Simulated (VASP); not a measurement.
Given:

```
CELL_PARAMETERS angstrom
      3.97846     0.00000     0.00000
      0.00000     3.97846     0.00000
      0.00000     0.00000     3.97846
ATOMIC_POSITIONS crystal
  Tl 0.00000 0.00000 0.00000
  Br 0.50000 0.50000 0.50000
```

Level of theory: SCAN meta-GGA, VASP's PBE PAW potentials (set 64) (plane waves; VASP). Settings: 520 eV cut-off, 8×8×8 Γ-centred mesh, tetrahedra with Blöchl corrections, potentials Tl_d Br.

Unless said otherwise, spin-orbit coupling is left out, though it shifts the bands of the heavy elements here.

Question: Give the energies of bands 7 to 13 at the high-symmetry points, in eV from the valence-band maximum.

Answer: 
```tsv
band	Γ	X	M	R
7	-4.72	-5.64	-3.86	-2.90
8	-1.28	-0.77	-2.90	-1.90
9	-1.28	-0.77	-2.90	-1.90
10	-1.28	0.00	-0.69	-1.90
11	7.53	2.25	5.18	2.46
12	7.53	6.10	5.18	2.46
13	7.53	6.10	7.63	2.46
```

The gap is direct, 2.25 eV, from the valence maximum at X to the conduction minimum at X.

The compound is TlBr in the CsCl type structure. It was relaxed first.
